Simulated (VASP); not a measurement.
Output of a VASP run:

File OSZICAR:
```
...
DAV:   7    -0.662665664492E+01   -0.26994E-04   -0.53812E-06   418   0.136E-02    0.228E-03
DAV:   8    -0.662669987029E+01   -0.43225E-04   -0.33036E-06   418   0.928E-03    0.152E-03
DAV:   9    -0.662676320666E+01   -0.63336E-04   -0.82860E-06   474   0.123E-02    0.110E-03
DAV:  10    -0.662680712782E+01   -0.43921E-04   -0.95185E-06   509   0.230E-02    0.738E-04
DAV:  11    -0.662685444014E+01   -0.47312E-04   -0.22039E-05   602   0.335E-02    0.287E-04
DAV:  12    -0.662688496014E+01   -0.30520E-04   -0.21066E-05   476   0.321E-02    0.398E-04
DAV:  13    -0.662688368411E+01    0.12760E-05   -0.24756E-06   523   0.108E-02
   4 F= -.66268837E+01 E0= -.66270174E+01  d E =-.302409E-01
       N       E                     dE             d eps       ncg     rms          rms(c)
DAV:   1    -0.662948999345E+01   -0.26050E-02   -0.15260E-01   626   0.240E+00    0.448E-01
DAV:   2    -0.662884371155E+01    0.64628E-03   -0.54168E-03   640   0.520E-01    0.120E-01
DAV:   3    -0.662861720880E+01    0.22650E-03   -0.31608E-04   696   0.152E-01    0.749E-02
DAV:   4    -0.662853359754E+01    0.83611E-04   -0.21625E-04   689   0.893E-02    0.587E-02
DAV:   5    -0.662852030256E+01    0.13295E-04   -0.65796E-05   591   0.571E-02    0.149E-02
DAV:   6    -0.662853365694E+01   -0.13354E-04   -0.87492E-06   516   0.206E-02    0.549E-03
DAV:   7    -0.662855281428E+01   -0.19157E-04   -0.26778E-06   432   0.130E-02    0.187E-03
DAV:   8    -0.662859702737E+01   -0.44213E-04   -0.36449E-06   432   0.110E-02    0.125E-03
DAV:   9    -0.662864887142E+01   -0.51844E-04   -0.67439E-06   474   0.105E-02    0.104E-03
DAV:  10    -0.662868530836E+01   -0.36437E-04   -0.34665E-06   502   0.877E-03    0.661E-04
DAV:  11    -0.662874294104E+01   -0.57633E-04   -0.12114E-04   717   0.749E-02    0.579E-04
DAV:  12    -0.662873372835E+01    0.92127E-05   -0.13851E-04   668   0.822E-02    0.360E-04
DAV:  13    -0.662875411563E+01   -0.20387E-04   -0.10713E-05   440   0.254E-02    0.195E-04
DAV:  14    -0.662876441153E+01   -0.10296E-04   -0.54126E-06   439   0.203E-02    0.274E-04
DAV:  15    -0.662875606724E+01    0.83443E-05   -0.16611E-06   439   0.108E-02
   5 F= -.66287561E+01 E0= -.66288900E+01  d E =-.187238E-02
       N       E                     dE             d eps       ncg     rms          rms(c)
DAV:   1    -0.663063309684E+01   -0.18687E-02   -0.23079E-01   570   0.294E+00    0.554E-01
DAV:   2    -0.662981975615E+01    0.81334E-03   -0.81579E-03   689   0.641E-01    0.149E-01
DAV:   3    -0.662949335230E+01    0.32640E-03   -0.46213E-04   753   0.179E-01    0.931E-02
DAV:   4    -0.662935393712E+01    0.13942E-03   -0.33876E-04   773   0.108E-01    0.706E-02
DAV:   5    -0.662930099170E+01    0.52945E-04   -0.89655E-05   647   0.673E-02    0.178E-02
DAV:   6    -0.662933020973E+01   -0.29218E-04   -0.17531E-05   482   0.333E-02    0.653E-03
DAV:   7    -0.662935218518E+01   -0.21975E-04   -0.35297E-06   565   0.154E-02    0.229E-03
DAV:   8    -0.662939651815E+01   -0.44333E-04   -0.42585E-06   446   0.128E-02    0.167E-03
DAV:   9    -0.662945418643E+01   -0.57668E-04   -0.21519E-05   434   0.293E-02    0.116E-03
DAV:  10    -0.662949844738E+01   -0.44261E-04   -0.25008E-05   490   0.307E-02    0.884E-04
DAV:  11    -0.662954349383E+01   -0.45046E-04   -0.45060E-06   593   0.149E-02    0.584E-04
DAV:  12    -0.662959129846E+01   -0.47805E-04   -0.35645E-06   453   0.224E-02    0.257E-04
DAV:  13    -0.662958713253E+01    0.41659E-05   -0.96729E-07   460   0.901E-03
   6 F= -.66295871E+01 E0= -.66297212E+01  d E =-.270345E-02
```

### OUTCAR
```
------------------------ aborting loop because EDIFF is reached ----------------------------------------
  FORCE on cell =-STRESS in cart. coord.  units (eV):
  Direction    XX          YY          ZZ          XY          YZ          ZX
  --------------------------------------------------------------------------------------
  Total       -0.0294833     -0.0294833     -0.0294993     -0.0000000      0.0000000      0.0000000
  in kB       -0.1698033     -0.1698033     -0.1698954     -0.0000000      0.0000000      0.0000000
  external PRESSURE =      -0.1698340 kB  Pullay stress =       0.0000000 kB
  volume of cell :      278.19
      direct lattice vectors                 reciprocal lattice vectors
     4.003654777 -0.000000000 -0.000000000     0.249771785  0.144205821  0.000000000
    -2.001827388  3.467266408 -0.000000000     0.000000000  0.288411643  0.000000000
    -0.000000000 -0.000000000 20.039927319     0.000000000  0.000000000  0.049900381
  FREE ENERGIE OF THE ION-ELECTRON SYSTEM (eV)
  ---------------------------------------------------
  free  energy   TOTEN  =        -6.6295871325 eV

  energy  without entropy=       -6.6299893721  energy(sigma->0) =       -6.62972121

 reached required accuracy - stopping structural energy minimisation
```
(Selected blocks of OUTCAR.)

File POSCAR:
```
PtTe2 monolayer
1
    4.0858777063    -0.0000000000     0.0000000000
   -2.0429388531     3.5384734976     0.0000000000
   -0.0000000000     0.0000000000    19.2414885089
Te Pt
2 1
Direct
  0.6666670000   0.3333330000   0.4289140000
  0.3333330000   0.6666670000   0.5710860000
  0.0000000000   0.0000000000   0.5000000000
```

### Question
Reconstruct the remaining input files.

### Answer
This is not unique; one that fits is the input of the run itself, optB88-vdW, plane waves, VASP's PBE PAW potentials (set 64).

INCAR:
```
SYSTEM = PtTe2 monolayer
PREC = Normal
ENCUT = 400
EDIFF = 1E-5
NELM = 100
ALGO = Normal
LREAL = .FALSE.
LASPH = .TRUE.
ISMEAR = 1
SIGMA = 0.1
GGA = BO
PARAM1 = 0.1833333333
PARAM2 = 0.22
LUSE_VDW = .TRUE.
AGGAC = 0.0
LMAXMIX = 6
LWAVE = .TRUE.
LCHARG = .FALSE.
NELMIN = 4
IBRION = 2
ISIF = 4
NSW = 50
EDIFFG = -0.03
```

File KPOINTS:
```
K-points
0
gamma
  12 12 1
0 0 0
```

POTCAR, in this order: Te Pt (PBE.64 set). Program: vasp_std.

The cell is a sheet with vacuum, built from PtTe2 (1T layered).
